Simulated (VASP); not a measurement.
Here is the system:

```
MnSb
1.0
    1.98900    -3.44506     0.00000
    1.98900     3.44506     0.00000
    0.00000     0.00000     5.43794
Mn Sb
2 2
Direct
  0.00000   0.00000   0.50000
  0.00000   0.00000   0.00000
  0.33333   0.66667   0.25000
  0.66667   0.33333   0.75000
```
Starting moments (μB, in the order of the record's atoms Mn Mn Sb Sb): 2.8 2.8 -0.1 -0.1.

Method: PBEsol GGA, VASP's PBE PAW potentials (set 64) (plane waves; VASP). Settings: 480 eV cut-off, 8×8×6 Γ-centred mesh, first-order Methfessel-Paxton smearing of 0.10 eV, potentials Mn_pv Sb.

Energy and stress use the plane-wave basis of the starting cell.

Task: The ions, cell shape and volume at an external pressure of 15.0 GPa are relaxed. Give the cell that the relaxation ends in.

Result: 
```
MnSb
1.0
    1.96848    -3.40950     0.00000
    1.96848     3.40950     0.00000
    0.00000     0.00000     4.65285
Mn Sb
2 2
Direct
  0.00000   0.00000   0.50000
  0.00000   0.00000   0.00000
  0.33333   0.66667   0.25000
  0.66667   0.33333   0.75000
```
Space group P6_3/mmc (194), at a tolerance of 0.03 Å. The cell ends with 0.00 μB, on the sites 0.00 0.00 0.00 0.00 μB.

Task: How do energy and volume change from the first to the last step?

Result: The energy (σ→0) changes by +152.7 meV/atom and the volume by -16.2 %, in 13 ionic steps.

The compound is MnSb in the NiAs type structure. This run relaxes it under an external pressure of 15 GPa. It starts ferromagnetic and loses its moments on the way, so the changes in energy and volume include the loss of magnetism. No magnetic state was started afresh near the final volume, so the non-magnetic end state needn't be the most stable one at this pressure. Symmetry was kept, so distortions that lower it aren't found.
